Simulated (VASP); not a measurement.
OSZICAR of a VASP run on KBr (rock salt):

**OSZICAR**
```
       N       E                     dE             d eps       ncg     rms          rms(c)
DAV:   1     0.104952792461E+03    0.10495E+03   -0.73783E+03   704   0.119E+03
DAV:   2    -0.456406013311E+00   -0.10541E+03   -0.97772E+02   844   0.277E+02
DAV:   3    -0.597629233093E+01   -0.55199E+01   -0.54928E+01   916   0.594E+01
DAV:   4    -0.617047879685E+01   -0.19419E+00   -0.19403E+00  1116   0.101E+01
DAV:   5    -0.617219493577E+01   -0.17161E-02   -0.17161E-02   916   0.105E+00    0.640E+00
DAV:   6    -0.603900790090E+01    0.13319E+00   -0.21733E-01   824   0.307E+00    0.454E+00
DAV:   7    -0.602885720430E+01    0.10151E-01   -0.13442E-01   872   0.245E+00    0.150E+00
DAV:   8    -0.603068222962E+01   -0.18250E-02   -0.15941E-02   864   0.125E+00    0.206E-01
DAV:   9    -0.603076986497E+01   -0.87635E-04   -0.44709E-04   908   0.165E-01    0.104E-01
DAV:  10    -0.603096064258E+01   -0.19078E-03   -0.26878E-04   808   0.125E-01    0.659E-02
DAV:  11    -0.603095666592E+01    0.39767E-05   -0.22555E-05   900   0.449E-02    0.108E-02
DAV:  12    -0.603095706364E+01   -0.39772E-06   -0.16201E-06   772   0.113E-02
   1 F= -.27842877E+01 E0= -.27842877E+01  d E =-.278429E+01
```

Task: Which electronic solver shows in the log?

Result: It is blocked Davidson (ALGO = Normal, or the opening steps of other solvers). The INCAR had ALGO = Normal.

Task: Can the final energy be trusted as converged?

Result: The run converged. It stopped with EDIFF = 1E-6, NELM = 100, NSW = 40 and EDIFFG = -0.02 after 1 ionic step (PBEsol GGA, plane waves, VASP's PBE PAW potentials (set 64)).

The compound is KBr, held in the rock salt structure, though real KBr takes the CsCl structure at the pressure used here. It was relaxed first under an external pressure of 10 GPa, and this run keeps that pressure (PSTRESS = 100, in kbar). So F in the last line is the enthalpy E + pV, -2.784 eV, while the energy itself is -6.031 eV.
